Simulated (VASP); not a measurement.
Given:

```
CELL_PARAMETERS angstrom
      0.00000     2.06677     2.06417
      2.05655     0.00000     2.06417
      2.05655     2.06677     0.00000
ATOMIC_POSITIONS crystal
  Mg 0.00000 0.00000 0.00000
  O  0.48675 0.51325 0.51325
```

The numbers are results of PBE GGA, VASP's PBE PAW potentials (set 64) (plane waves; VASP), not measurements. Run with 520 eV cut-off, 10×10×10 Γ-centred mesh, Gaussian smearing of 0.050 eV, potentials Mg O.

Question: Estimate the energy per atom (σ→0), pressure, band gap (on the k-mesh) with the smallest direct gap where there is one.

Answer: 
```yaml
band gap (on the k-mesh): 5.36 eV
smallest direct gap (on the k-mesh): 5.36 eV
energy per atom (σ→0): -5.912 eV/atom
pressure: 163.1 kbar
```

The absolute energy has meaning only against runs of the same code, potentials and settings.

The compound is MgO in the rock salt structure. The cell was not relaxed at this level, atoms are displaced from their ideal sites.
